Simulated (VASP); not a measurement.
These are r2SCAN meta-GGA, VASP's PBE PAW potentials (set 64) (plane waves; VASP 6.6.1) values and carry that method's errors.

VASP input:

KPOINTS:
```
Automatic mesh
0
Gamma
6 6 6
0 0 0
```

File POSCAR:
```
CdF2
1
    0.0000000000     2.7016787717     2.7016787717
    2.7016787717    -0.0000000000     2.7016787717
    2.7016787717     2.7016787717     0.0000000000
Cd F
1 2
Direct
  0.0000000000   0.0000000000   0.0000000000
  0.2500000000   0.2500000000   0.2500000000
  0.7500000000   0.7500000000   0.7500000000
```

### INCAR
```
! general
SYSTEM  = CdF2
PREC    = Accurate
ENCUT   = 600   ! plane-wave cut-off (eV)
LREAL   = .FALSE.
LASPH   = .TRUE.   ! aspherical one-centre terms

! electronic loop
EDIFF   = 1E-7
NELM    = 100
ALGO    = Normal
LMAXMIX = 4   ! l cut-off of mixed one-centre charges
LMIXTAU = .TRUE.

! smearing
ISMEAR  = 0   ! Gaussian
SIGMA   = 0.05   ! width (eV)

! functional
METAGGA = R2SCAN

! ions
IBRION  = 2   ! conjugate gradients
NSW     = 40   ! most ionic steps
ISIF    = 3
EDIFFG  = -0.01
PSTRESS = 300   ! kbar

! output
LWAVE   = .FALSE.
LCHARG  = .FALSE.
```

POTCAR, in this order: Cd F (PBE.64 set). Program: vasp_std.

Energy and stress use the plane-wave basis of the starting cell.

Question: What does the run give for the energy per atom (σ→0), volume per atom?

Answer: 
The energy per atom (σ→0) is -11.078 eV/atom and the volume per atom is 11.05 Å³/atom.

**OSZICAR**
```
...
DAV:   5    -0.332337911853E+02    0.34501E-04   -0.32936E-05   544   0.855E-02    0.547E-03
DAV:   6    -0.332338357247E+02   -0.44539E-04   -0.13703E-05   544   0.562E-02    0.183E-03
DAV:   7    -0.332338382548E+02   -0.25301E-05   -0.59467E-07   562   0.125E-02    0.121E-03
DAV:   8    -0.332338361575E+02    0.20973E-05   -0.27718E-07   512   0.794E-03    0.598E-04
DAV:   9    -0.332338374871E+02   -0.13296E-05   -0.12546E-07   416   0.524E-03    0.393E-04
DAV:  10    -0.332338372307E+02    0.25645E-06   -0.32354E-08   364   0.241E-03    0.234E-04
DAV:  11    -0.332338372890E+02   -0.58361E-07   -0.39963E-09   272   0.992E-04
   7 F= -.27028591E+02 E0= -.27028591E+02  d E =-.653135E-04
```

The compound is CdF2 in the fluorite structure. This run relaxes it under an external pressure of 30 GPa; other high-pressure phases weren't tried. F and E0 in the last line of OSZICAR include the PV term, so they are enthalpies per cell. The energy in the answer leaves that term out, as do the DAV lines. Symmetry was kept, so distortions that lower it aren't found.
